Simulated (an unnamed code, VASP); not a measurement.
LuNO in VASP and in the unnamed code

File INCAR:

```
SYSTEM = LuNO
PREC = Accurate
ENCUT = 600
EDIFF = 1E-6
ISMEAR = 0
SIGMA = 0.1
LREAL = .FALSE.
LASPH = .TRUE.
NELM = 80
ALGO = Normal
ISIF = 3
LWAVE = .FALSE.
LCHARG = .FALSE.
GGA = PE
IBRION = 2
NSW = 90
EDIFFG = -0.04
```

KPOINTS

```
Automatic mesh
0
G
  6 6 4
  0 0 0
```

The input POSCAR:

```
LuNO
1.0
    3.8035811400      0.0000000000      0.0000000000
   -1.9017905700      3.2939978900      0.0000000000
    0.0000000000      0.0000000000      4.1930823500
Lu N O
1 1 1
Direct
    0.0000000000      0.0000000000      0.5000000000
    0.6666666700      0.3333333300      0.0000000000
    0.3333333300      0.6666666700      0.5000000000
```

Input for the unnamed code:

```yaml
crystal:
  lattice:
    - [3.80358114, 0.0, 0.0]
    - [-1.90179057, 3.29399789, 0.0]
    - [0.0, 0.0, 4.19308235]
  atoms:
    - { symbol: Lu, position: [0.0, 0.0, 0.5] }
    - { symbol: "N", position: [0.66666667, 0.33333333, 0.0] }
    - { symbol: O, position: [0.33333333, 0.66666667, 0.5] }
basis:
  ecutwfc: 420
kpoints:
  mp_grid: { grid: [6, 6, 4] }
hamiltonian:
  xc: pbe
scf:
  occupations: { method: gaussian, width: 0.1 }
  lower_state_search: "off"
output:
  forces: true
  stress: true
  eigenvalues: true
relax:
  adjacent_minimum: "off"
  f_tol: 0.04
  max_steps: 70
  cell: { stress_tol: 0.4 }
```

Change from the starting cell: species swapped into the BaAlSn type (P-6m2, No. 187).

Alike in both runs: task relaxation of cell and atoms; functional PBE; k mesh 6 × 6 × 4; occupations gaussian, width 0.1 eV; no spin polarisation.

|  | VASP | unnamed code |
| --- | --- | --- |
| version | VASP 6.6.1 | unnamed code |
| potentials or method | VASP PAW PBE potentials, release 64 (Lu, N, O) | scalar-relativistic, plane waves, PAW |
| plane-wave cutoff (eV) | 600 | 420 |
| valence electrons in the cell | 36 | 36 |

The unnamed code gave:

```
gap on the k mesh at the Fermi level, each at its own relaxed structure (eV) : none
relaxed volume (Å³/atom)                                                     : 12.98
relaxed cell length with the largest relative difference (Å)                 : 3.630
energy change over the relaxation (meV/atom)                                 : -266
```

Task: What did VASP give for the same quantities?

Result: gap on the k mesh at the Fermi level, each at its own relaxed structure (eV): none; relaxed volume (Å³/atom): 13.06; relaxed cell length with the largest relative difference (Å): 3.641; energy change over the relaxation (meV/atom): -261.

A gap of «none» marks a metal or a gap that the smearing closes.

Caveats: the k mesh is coarse (spacing up to 0.37 Å⁻¹), so the values aren't converged; the volume moved by over 15 % (VASP). Spin-orbit coupling is left out, which matters for the levels of Lu.

Time and hardware:

|  | VASP | unnamed code |
| --- | --- | --- |
| wall time | not given | 36 s |
| run on | 1 core | 1 thread |
| processor | Intel Xeon 6975P-C (Granite Rapids) | AMD EPYC 7R43 (Zen 3) |
| launch command | `mpirun -np 1 vasp_std > vasp.out` | `dft run input.yaml --threads 1 --pin off --max-ram 2560MiB --backend cpu --events-out ev --progress --plain --runs-dir out` |

Each time is that of a single run on a host shared with other jobs, which can slow it. The unnamed code's time covers its whole relaxation, of 9 steps. The unnamed code was a development build.
